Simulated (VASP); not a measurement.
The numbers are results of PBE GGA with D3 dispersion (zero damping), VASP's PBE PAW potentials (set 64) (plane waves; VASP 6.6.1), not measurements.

The input files of a VASP run:

File KPOINTS:
```
Automatic mesh
0
Gamma
17 17 17
0 0 0
```

INCAR:
```
! general
SYSTEM  = VN
PREC    = Accurate
ENCUT   = 520
LREAL   = .False.
LASPH   = .True.

! electronic loop
EDIFF   = 1E-7
NELM    = 100
ALGO    = Normal
LMAXMIX = 4

! smearing
ISMEAR  = -5

! functional
GGA     = PE
IVDW    = 11

! ions
ISIF    = 2

! output
LWAVE   = .False.
LCHARG  = .True.
LORBIT  = 11
NEDOS   = 601
```

**POSCAR**
```
VN
1
   -0.0000000000     2.0448671744     2.0448671744
    2.0448671744     0.0000000000     2.0448671744
    2.0448671744     2.0448671744    -0.0000000000
V N
1 1
Direct
  0.0000000000   0.0000000000   0.0000000000
  0.5000000000   0.5000000000   0.5000000000
```

POTCAR, in this order: V_sv N (PBE.64 set). Program: vasp_std.

The resulting files:

File OSZICAR:
```
       N       E                     dE             d eps       ncg     rms          rms(c)
DAV:   1     0.149322607369E+03    0.14932E+03   -0.10036E+04  4298   0.157E+03
DAV:   2    -0.169861943062E+02   -0.16631E+03   -0.16180E+03  4650   0.428E+02
DAV:   3    -0.245096706975E+02   -0.75235E+01   -0.74477E+01  4674   0.932E+01
DAV:   4    -0.246219733518E+02   -0.11230E+00   -0.11202E+00  4933   0.107E+01
DAV:   5    -0.246232984085E+02   -0.13251E-02   -0.13207E-02  4787   0.105E+00    0.313E+01
DAV:   6    -0.203860882262E+02    0.42372E+01   -0.32249E+01  5455   0.735E+01    0.968E+00
DAV:   7    -0.194350459391E+02    0.95104E+00   -0.80421E+00  4994   0.365E+01    0.102E+01
DAV:   8    -0.193211007294E+02    0.11395E+00   -0.83726E-01  4625   0.140E+01    0.142E+00
DAV:   9    -0.192933028678E+02    0.27798E-01   -0.74385E-02  4868   0.415E+00    0.322E-01
DAV:  10    -0.192927398439E+02    0.56302E-03   -0.56752E-03  4518   0.945E-01    0.306E-01
DAV:  11    -0.192925423454E+02    0.19750E-03   -0.12674E-03  4360   0.479E-01    0.108E-01
DAV:  12    -0.192925510194E+02   -0.86741E-05   -0.35923E-04  4350   0.249E-01    0.895E-02
DAV:  13    -0.192925307666E+02    0.20253E-04   -0.84656E-05  4330   0.125E-01    0.429E-03
DAV:  14    -0.192925311572E+02   -0.39065E-06   -0.90966E-07  4806   0.117E-02    0.152E-03
DAV:  15    -0.192925312684E+02   -0.11119E-06   -0.36659E-07  4284   0.787E-03    0.284E-03
DAV:  16    -0.192925311655E+02    0.10292E-06   -0.10271E-07  2145   0.362E-03    0.154E-04
DAV:  17    -0.192925311706E+02   -0.50763E-08   -0.49244E-09  2145   0.894E-04
   1 F= -.19979348E+02 E0= -.19979348E+02  d E =0.000000E+00
```

### OUTCAR
```
------------------------ aborting loop because EDIFF is reached ----------------------------------------
 Edisp (eV)   -0.68682
  FORCE on cell =-STRESS in cart. coord.  units (eV):
  Direction    XX          YY          ZZ          XY          YZ          ZX
  --------------------------------------------------------------------------------------
  Total      -0.00652    -0.00652    -0.00652     0.00000     0.00000     0.00000
  in kB      -0.61045    -0.61045    -0.61045     0.00000     0.00000     0.00000
  external pressure =       -0.61 kB  Pullay stress =        0.00 kB
  volume of cell :       17.10
      direct lattice vectors                 reciprocal lattice vectors
     0.000000000  2.044867174  2.044867174    -0.244514659  0.244514659  0.244514659
     2.044867174  0.000000000  2.044867174     0.244514659 -0.244514659  0.244514659
     2.044867174  2.044867174  0.000000000     0.244514659  0.244514659 -0.244514659
  FREE ENERGIE OF THE ION-ELECTRON SYSTEM (eV)
  ---------------------------------------------------
  free  energy   TOTEN  =       -19.9793476507 eV

  energy  without entropy=      -19.9793476507  energy(sigma->0) =      -19.97934765

 total charge

# of ion       s       p       d       tot
------------------------------------------
    1        2.245   6.292   3.181  11.718
    2        1.248   2.529   0.000   3.777
--------------------------------------------------
tot          3.493   8.822   3.181  15.495
```
(Selected blocks of OUTCAR.)

**OUTCAR**
```
 val. band max:       12.3108608273   @ k =  -0.1176   0.1765   0.0588

 cond. band min:      12.2601593896   @ k =   0.0588   0.0000   0.0000


 Fermi energy:        12.2979367317

 k-point     1 :       0.0000    0.0000    0.0000
  band No.  band energies     occupation
      1     -53.1198      2.00000
      2     -26.7402      2.00000
      3     -26.7402      2.00000
      4     -26.7402      2.00000
      5      -5.8309      2.00000
      6      10.0416      2.00000
      7      10.0416      2.00000
      8      10.0416      2.00000
      9      10.7290      2.00000
     10      10.7290      2.00000
     11      10.7290      2.00000
     12      11.8317      2.00000
     13      11.8317      2.68112

 k-point     2 :       0.0588    0.0000    0.0000
  band No.  band energies     occupation
      1     -53.1170      2.00000
      2     -26.7591      2.00000
      3     -26.7420      2.00000
      4     -26.7420      2.00000
      5      -5.7574      2.00000
      6       9.4827      2.00000
      7       9.5952      2.00000
      8       9.5952      2.00000
      9      10.8581      2.00000
     10      10.8581      2.00000
     11      11.0884      2.00000
     12      12.2602      1.33970
     13      12.2602      0.38587

 k-point     3 :       0.1176    0.0000    0.0000
  band No.  band energies     occupation
      1     -53.1092      2.00000
      2     -26.8128      2.00000
      3     -26.7469      2.00000
      4     -26.7469      2.00000
      5      -5.5422      2.00000
      6       8.5279      2.00000
      7       8.8493      2.00000
      8       8.8493      2.00000
      9      11.0659      2.00000
     10      11.0659      2.00000
     11      11.5117      2.00000
     12      13.1219     -0.03967
     13      13.1219     -0.00018

 k-point     4 :       0.1765    0.0000    0.0000
  band No.  band energies     occupation
      1     -53.0973      2.00000
      2     -26.8932      2.00000
      3     -26.7543      2.00000
...
```

For a metal the tetrahedron method with Blöchl corrections gives inexact stress and forces.

The compound is VN in the rock salt structure, which distorts at low temperature. It was relaxed first. The run is not spin-polarised, so no magnetic state was tried. VASP warned that the highest band is occupied, so more bands are needed.
